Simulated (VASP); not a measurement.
# LiZrBr3 (R3m) in VASP: further runs

Runs on LiZrBr3. Level: PBEsol. Tasks: single point.

All numbers are computed with VASP 6.6.1; they aren't measurements. Logs are shortened: lines on timing, memory, paths and dates and some standing lists are left out, and cuts for length are marked.

### Step 1. The cell of the first run

The structure is trigonal, space group R3m (No. 160). The conventional cell has a = 7.478 Å, b = 7.478 Å, c = 9.159 Å, α = 90.00°, β = 90.00°, γ = 120.00°. Li (site symmetry 3m) has 12 Br at 3.37 to 4.13 Å and 4 Zr at 4.13 to 4.45 Å within 4.5 Å. Zr (site symmetry 3m) has 6 Br at 2.64 Å within 3.5 Å. Br (site symmetry m) has 2 Zr at 2.64 Å and 1 Li at 3.37 Å within 3.5 Å.

### Step 2. Single point, PBEsol (atoms displaced along a vibrational mode)

Input file INCAR:

```
ALGO = Normal
EDIFF = 1E-6
ENCUT = 520
GGA = PS
ISIF = 2
ISMEAR = 1
LASPH = True
LCHARG = False
LREAL = False
LWAVE = False
NBANDS = 26
NELM = 80
PREC = Accurate
SIGMA = 0.2
```

Input file KPOINTS:

```
k-points
0
Gamma
  8 8 8
```

Input file POSCAR:

```
LiZrBr3
1.0
    5.2880942881      0.0000000000      0.0000000000
    0.0000000000      5.2880942881      0.0000000000
    0.0000000000      0.0000000000      5.2880942881
Li Zr Br
1 1 3
Direct
   -0.0491306711      0.0491306711      0.0491306711
    0.5003679141      0.4996320859      0.4996320859
    0.5016886962     -0.0004697868      0.4983113038
    0.5016886962      0.4983113038     -0.0004697868
    0.0004697868      0.4983113038      0.4983113038
```

Potentials or basis: VASP PAW PBE potentials, release 64 (Li_sv, Zr_sv, Br).

The run is started by

```sh
$ cat potpaw_PBE.64/Li_sv/POTCAR potpaw_PBE.64/Zr_sv/POTCAR potpaw_PBE.64/Br/POTCAR > POTCAR
$ mpirun -np 1 vasp_std > vasp.out
```

OUTCAR:

```text
EDIFF = 1E-6
   ENCUT = 520
   GGA = PS
   ISIF = 2
   ISMEAR = 1
   LASPH = True
   LREAL = False
   NELM = 80
   PREC = Accurate

 ion  position               nearest neighbor table
   1  0.951  0.049  0.049-
   2  0.500  0.500  0.500-   3 2.64   4 2.64   5 2.64   5 2.64   3 2.64   4 2.64
   3  0.502  1.000  0.498-   2 2.64   2 2.64
   4  0.502  0.498  1.000-   2 2.64   2 2.64
   5  0.000  0.498  0.498-   2 2.64   2 2.64

  LATTYP: Found a simple cubic cell.
 ALAT       =     5.2880942881

  Lattice vectors:

 A1 = (   5.2880942881,   0.0000000000,   0.0000000000)
 A2 = (   0.0000000000,   5.2880942881,   0.0000000000)
 A3 = (   0.0000000000,   0.0000000000,   5.2880942881)

Analysis of symmetry for initial positions (statically):
=====================================================================
 Subroutine PRICEL returns:
 Original cell was already a primitive cell.

 Routine SETGRP: Setting up the symmetry group for a
 simple cubic supercell.

 Subroutine GETGRP returns: Found  6 space group operations
 (whereof  6 operations were pure point group operations)
 out of a pool of 48 trial point group operations.

The static configuration has the point symmetry C_3v.

Analysis of symmetry for dynamics (positions and initial velocities):
=====================================================================
 Subroutine PRICEL returns:
 Original cell was already a primitive cell.

 Routine SETGRP: Setting up the symmetry group for a
 simple cubic supercell.

 Subroutine GETGRP returns: Found  6 space group operations
 (whereof  6 operations were pure point group operations)
 out of a pool of 48 trial point group operations.

The dynamic configuration has the point symmetry C_3v.

 Subroutine INISYM returns: Found  6 space group operations
 (whereof  6 operations are pure point group operations),
 and found     1 'primitive' translations

----------------------------------------------------------------------------------------

                                     Primitive cell

  volume of cell :     147.8760

  direct lattice vectors                    reciprocal lattice vectors
     5.288094288  0.000000000  0.000000000     0.189104041  0.000000000  0.000000000
     0.000000000  5.288094288  0.000000000     0.000000000  0.189104041  0.000000000
     0.000000000  0.000000000  5.288094288     0.000000000  0.000000000  0.189104041

  length of vectors
     5.288094288  5.288094288  5.288094288     0.189104041  0.189104041  0.189104041

  position of ions in fractional coordinates (direct lattice)
     0.950869329  0.049130671  0.049130671
     0.500367914  0.499632086  0.499632086
     0.501688696  0.999530213  0.498311304
     0.501688696  0.498311304  0.999530213
     0.000469787  0.498311304  0.498311304

  ion indices of the primitive-cell ions
   primitive index   ion index
                 1           1
                 2           2
                 3           3
                 4           4
                 5           5

----------------------------------------------------------------------------------------

 KPOINTS: k-points

Automatic generation of k-mesh.
 Grid dimensions read from file:
 generate k-points for:    8    8    8

 Generating k-lattice:

  Cartesian coordinates                     Fractional coordinates (reciprocal lattice)
     0.023638005  0.000000000  0.000000000     0.125000000  0.000000000  0.000000000
     0.000000000  0.023638005  0.000000000     0.000000000  0.125000000  0.000000000
     0.000000000  0.000000000  0.023638005     0.000000000  0.000000000  0.125000000

  Length of vectors
     0.023638005  0.023638005  0.023638005

  Shift w.r.t. Gamma in fractional coordinates (k-lattice)
     0.000000000  0.000000000  0.000000000

 Subroutine IBZKPT returns following result:
 ===========================================

 Found     65 irreducible k-points:

 Following reciprocal coordinates:
            Coordinates               Weight
  0.000000  0.000000  0.000000      1.000000
  0.125000  0.000000  0.000000      6.000000
  0.250000  0.000000  0.000000      6.000000
  0.375000  0.000000  0.000000      6.000000
  0.500000  0.000000  0.000000      3.000000
  0.125000  0.125000  0.000000      6.000000
[... 16 lines left out ...]
 -0.125000  0.125000  0.125000      2.000000
  0.250000  0.125000  0.125000      6.000000
 [... further k-points ...]
   k-points           NKPTS =     65   k-points in BZ     NKDIM =     65   number of bands    NBANDS=     26
   number of dos      NEDOS =    301   number of ions     NIONS =      5
   total plane-waves  NPLWV =  64000
   dimension x,y,z NGX =    40 NGY =   40 NGZ =   40
   dimension x,y,z NGXF=    80 NGYF=   80 NGZF=   80
   ions per type =               1   1   3
   NGX,Y,Z   is equivalent  to a cutoff of  12.58, 12.58, 12.58 a.u.
   NGXF,Y,Z  is equivalent  to a cutoff of  25.15, 25.15, 25.15 a.u.
 SYSTEM =  unknown system
   PREC   = accura    normal or accurate (medium, high low for compatibility)
   ISTART =      0    job   : 0-new  1-cont  2-samecut
   ICHARG =      2    charge: 1-file 2-atom 10-const
   ISPIN  =      1    spin polarized calculation?
   LNONCOLLINEAR =      F non collinear calculations
   LSORBIT =      F    spin-orbit coupling
   LASPH  =      T    aspherical Exc in radial PAW
   ENCUT  =  520.0 eV  38.22 Ry    6.18 a.u.   9.83  9.83  9.83*2*pi/ulx,y,z
   NELM   =     80;   NELMIN=  2; NELMDL= -5     # of ELM steps
   EDIFF  = 0.1E-05   stopping-criterion for ELM
   LREAL  =      F    real-space projection
   EDIFFG = 0.1E-04   stopping-criterion for IOM
   NSW    =      0    number of steps for IOM
   IBRION =     -1    ionic relax: 0-MD 1-quasi-New 2-CG
   NFREE  =      0    steps in history (QN), initial steepest desc. (CG)
   ISIF   =      2    stress and relaxation
   ISYM   =      2    0-nonsym 1-usesym 2-fastsym
   POTIM  = 0.5000    time-step for ionic-motion
   TEBEG  =    0.0;   TEEND  =   0.0 temperature during run
   PSTRESS=    0.0 pullay stress
   NELECT =      36.0000    total number of electrons
   NUPDOWN=      -1.0000    fix difference up-down
   EMIN   =  10.00;   EMAX   =-10.00  energy-range for DOS
   EFERMI =   0.00;   METHOD = LEGACY
   ISMEAR =     1;   SIGMA  =   0.20  broadening in eV -4-tet -1-fermi 0-gaus
   EFERMI_NEDOS =   21; number of points for ismear=-14 and -15
   IALGO  =     38    algorithm
   IMIX   =      4    mixing-type and parameters
     AMIX     =   0.40;   BMIX     =  1.00
     AMIX_MAG =   1.60;   BMIX_MAG =  1.00
  volume/ion in A,a.u.               =      29.58       199.58
  Fermi-wavevector in a.u.,A,eV,Ry     =   1.022217  1.931710 14.217106  1.044928
  Thomas-Fermi vector in A             =   2.155884
   LORBIT       =      0    0 simple, 1 ext, 2 COOP (PROOUT), +10 PAW based schemes
   GGA     = PS    functional components
   LHFCALC =     F    Hartree Fock is set to
   AEXX    =    0.0000 exact exchange contribution
   IVDW    =     0    specifies the selected vdW correction
   LEPSILON=     F    determine dielectric tensor
   LRPA    =     F    only Hartree local field effects (RPA)
 non-spin polarized calculation
 Methfessel and Paxton  Order N= 1 SIGMA  =   0.20
  energy-cutoff  :      520.00
  volume of cell :      147.88
 maximum number of plane-waves:      4012
   NGX = 19   NGY = 19   NGZ = 19

 number of electron      35.9999985 magnetization

 Free energy of the ion-electron system (eV)
  ---------------------------------------------------
  ext. energy  EPLUGINS =         0.00000000
  ---------------------------------------------------
  free energy    TOTEN  =       -21.04808684 eV

  energy without entropy =      -21.05180826  energy(sigma->0) =      -21.04932731

 E-fermi :   4.2610     XC(G=0):  -8.1494

 val. band max:        4.2365645277   @ k =  -0.2500   0.2500   0.1250
 cond. band min:       4.2993488804   @ k =  -0.1250   0.1250   0.1250
 fundamental gap:      0.0627843528
 Fermi energy:         4.2609854234

 k-point     1 :       0.0000    0.0000    0.0000
  band No.  band energies     occupation
      1     -45.8039      2.00000
      2     -45.3764      2.00000
      3     -23.9845      2.00000
      4     -23.9845      2.00000
      5     -23.9813      2.00000
      6     -13.3800      2.00000
[... 18 lines left out ...]
     25       7.3615     -0.00000
     26       7.3615     -0.00000

 k-point     2 :       0.1250    0.0000    0.0000
  band No.  band energies     occupation
      1     -45.8039      2.00000
      2     -45.3765      2.00000
      3     -23.9874      2.00000
      4     -23.9844      2.00000
      5     -23.9819      2.00000
      6     -13.3517      2.00000
[... 18 lines left out ...]
     25       7.2163     -0.00000
     26       7.5053     -0.00000

 k-point     3 :       0.2500    0.0000    0.0000
  band No.  band energies     occupation
      1     -45.8039      2.00000
      2     -45.3765      2.00000
      3     -23.9956      2.00000
      4     -23.9842      2.00000
      5     -23.9820      2.00000
      6     -13.2858      2.00000
[... 18 lines left out ...]
     25       7.6953     -0.00000
     26       7.9573     -0.00000

 k-point     4 :       0.3750    0.0000    0.0000
  band No.  band energies     occupation
      1     -45.8039      2.00000
      2     -45.3765      2.00000
      3     -24.0040      2.00000
      4     -23.9841      2.00000
      5     -23.9819      2.00000
      6     -13.2250      2.00000
[... 18 lines left out ...]
     25       7.6044     -0.00000
     26       7.7247     -0.00000

 k-point     5 :       0.5000    0.0000    0.0000
  band No.  band energies     occupation
      1     -45.8039      2.00000
      2     -45.3765      2.00000
      3     -24.0075      2.00000
      4     -23.9840      2.00000
      5     -23.9818      2.00000
      6     -13.2017      2.00000
[... 18 lines left out ...]
     25       7.5364     -0.00000
     26       7.6358     -0.00000

 k-point     6 :       0.1250    0.1250    0.0000
  band No.  band energies     occupation
      1     -45.8039      2.00000
      2     -45.3765      2.00000
      3     -23.9880      2.00000
      4     -23.9865      2.00000
      5     -23.9826      2.00000
      6     -13.3227      2.00000
[... 427 lines left out ...]
 k-point    21 :       0.5000    0.5000    0.0000
  band No.  band energies     occupation
      1     -45.8038      2.00000
      2     -45.3765      2.00000
      3     -24.0079      2.00000
      4     -24.0059      2.00000
      5     -23.9823      2.00000
      6     -13.0139      2.00000
[... 18 lines left out ...]
     25       6.9279     -0.00000
     26       9.2440      0.00000

 k-point    22 :       0.1250    0.1250    0.1250
  band No.  band energies     occupation
      1     -45.8039      2.00000
      2     -45.3765      2.00000
      3     -23.9879      2.00000
      4     -23.9879      2.00000
      5     -23.9847      2.00000
      6     -13.2931      2.00000
[... 18 lines left out ...]
     25       7.3525     -0.00000
     26       7.4003     -0.00000

 k-point    23 :      -0.1250    0.1250    0.1250
  band No.  band energies     occupation
      1     -45.8039      2.00000
      2     -45.3765      2.00000
      3     -23.9879      2.00000
      4     -23.9879      2.00000
      5     -23.9848      2.00000
      6     -13.2931      2.00000
[... 18 lines left out ...]
     25       7.3391     -0.00000
     26       7.3391     -0.00000

 k-point    24 :       0.2500    0.1250    0.1250
  band No.  band energies     occupation
      1     -45.8039      2.00000
      2     -45.3765      2.00000
      3     -23.9956      2.00000
      4     -23.9877      2.00000
      5     -23.9854      2.00000
      6     -13.2241      2.00000
[... 18 lines left out ...]
     25       7.4142     -0.00000
     26       7.5680     -0.00000

 [... further k-points ...]
[... 5 lines left out ...]
  --------------------------------------------------------------------------------------
  -------------------------------------------------------------------------------------
  Total        0.0563989      0.0563989      0.0563989      0.0473945     -0.0473945      0.0473945
  in kB        0.6110595      0.6110595      0.6110595      0.5135001     -0.5135001      0.5135001
  external PRESSURE =       0.6110595 kB  Pullay stress =       0.0000000 kB

 VOLUME and BASIS-vectors are now :
 -----------------------------------------------------------------------------
  energy-cutoff  :      520.00
  volume of cell :      147.88
      direct lattice vectors                 reciprocal lattice vectors
     5.288094288  0.000000000  0.000000000     0.189104041  0.000000000  0.000000000
     0.000000000  5.288094288  0.000000000     0.000000000  0.189104041  0.000000000
     0.000000000  0.000000000  5.288094288     0.000000000  0.000000000  0.189104041

 POSITION                                       TOTAL-FORCE (eV/Angst)
 -----------------------------------------------------------------------------------
      5.02829      0.25981      0.25981        -0.158082      0.158082      0.158082
      2.64599      2.64210      2.64210         0.015637     -0.015637     -0.015637
      2.65298      5.28561      2.63512         0.061995     -0.018454     -0.061995
      2.65298      2.63512      5.28561         0.061995     -0.061995     -0.018454
      0.00248      2.63512      2.63512         0.018454     -0.061995     -0.061995
 -----------------------------------------------------------------------------------
    total drift:                                0.000082     -0.000082     -0.000083

  FREE ENERGIE OF THE ION-ELECTRON SYSTEM (eV)
  ---------------------------------------------------
  free  energy   TOTEN  =       -21.0480868373 eV

  energy  without entropy=      -21.0518082566  energy(sigma->0) =      -21.04932731
```

Wall time 2 min (1 thread of Intel Xeon 6975P-C (Granite Rapids), shared host); peak memory 0.39 GiB.

What came out:

| Property | Result |
| --- | --- |
| Free energy | -21.0481 eV |
| Largest force | 0.274 eV/Å |
| Band gap on the k mesh | zero (bands 18 and 19 overlap by 1.66 eV) |

Forces in eV/Å, atoms in the order of the input:
```
Li  -0.158  0.158  0.158
Zr   0.016 -0.016 -0.016
Br   0.062 -0.018 -0.062
Br   0.062 -0.062 -0.018
Br   0.018 -0.062 -0.062
```

Levels at points of the mesh, in eV from the Fermi level:
```
           k point  band 14  band 15  band 16  band 17  band 18  band 19  band 20  band 21  band 22  band 23
(0.00, 0.00, 0.00)    -4.64    -4.31    -4.30    -4.30    -0.99    -0.96    -0.96    -0.54     0.72     0.72
(0.50, 0.00, 0.00)    -5.41    -4.88    -4.41    -4.41    -0.91     0.64     0.65     0.73     1.16     1.36
(0.50, 0.50, 0.00)    -5.39    -5.25    -5.21    -3.82     0.67     0.68     1.06     1.19     1.69     2.32
(0.50, 0.50, 0.50)    -6.58    -3.82    -3.82    -3.79     0.16     1.36     1.36     1.37     3.07     3.27
```

Caveat: the cell differs from its parent crystal (atoms displaced along a vibrational mode); the cutoff is under 1.25 times the usual one of these potentials, so pressure, stress and relaxed cells hold a basis-set (Pulay) error; the PAW data sets were made with another functional, which shifts forces and pressure a little.

### Step 3. Single point, PBEsol

This run uses another cell than the first one, of 30.63 Å³/atom.

Input file INCAR:

```
PREC = Accurate
ENCUT = 520
EDIFF = 1E-7
ISMEAR = 1
SIGMA = 0.2
LREAL = F
LASPH = T
NELM = 100
ALGO = Normal
ISIF = 2
LWAVE = F
LCHARG = F
GGA = PS
NBANDS = 26
```

Input file KPOINTS:

```
Automatic mesh
0
Gamma
  9 9 9
```

Input file POSCAR:

```
LiZrBr3
1.0
    3.6847193895      2.1273737314      3.2561902579
   -3.6847193895      2.1273737314      3.2561902579
    0.0000000000     -4.2547474629      3.2561902579
Li Zr Br
1 1 3
Direct
    0.8374738922      0.8374738922      0.8374738922
    0.5235377959      0.5235377959      0.5235377959
    0.0247544770      0.5271731988      0.5271731988
    0.5271731988      0.0247544770      0.5271731988
    0.5271731988      0.5271731988      0.0247544770
```

Potentials or basis: VASP PAW PBE potentials, release 64 (Li_sv, Zr_sv, Br).

The run is started by

```sh
$ cat potpaw_PBE.64/Li_sv/POTCAR potpaw_PBE.64/Zr_sv/POTCAR potpaw_PBE.64/Br/POTCAR > POTCAR
$ mpirun -np 1 vasp_std > vasp.out
```

Run time: 3.1 min. Hardware: 1 thread of Intel Xeon 6975P-C (Granite Rapids), shared host; peak memory 0.46 GiB.

Results (log left out):

- Free energy: -21.5422 eV
- Largest force: 0.009 eV/Å
- Band gap on the k mesh: zero (bands 18 and 19 overlap by 1.92 eV)

Forces on the atoms (eV/Å):
```
Li   0.000  0.000  0.009
Zr   0.000  0.000 -0.001
Br   0.004  0.002 -0.003
Br  -0.004  0.002 -0.003
Br   0.000 -0.004 -0.003
```

Levels at points of the mesh, in eV from the Fermi level:
```
           k point  band 14  band 15  band 16  band 17  band 18  band 19  band 20  band 21  band 22  band 23
(0.00, 0.00, 0.00)    -4.64    -4.43    -4.34    -4.34    -1.24    -0.93    -0.93     0.44     0.57     0.57
```

Caveat: the cutoff is under 1.25 times the usual one of these potentials, so pressure, stress and relaxed cells hold a basis-set (Pulay) error; the PAW data sets were made with another functional, which shifts forces and pressure a little.

The gap in the log of VASP goes by the Fermi energy; the results here count the filled bands.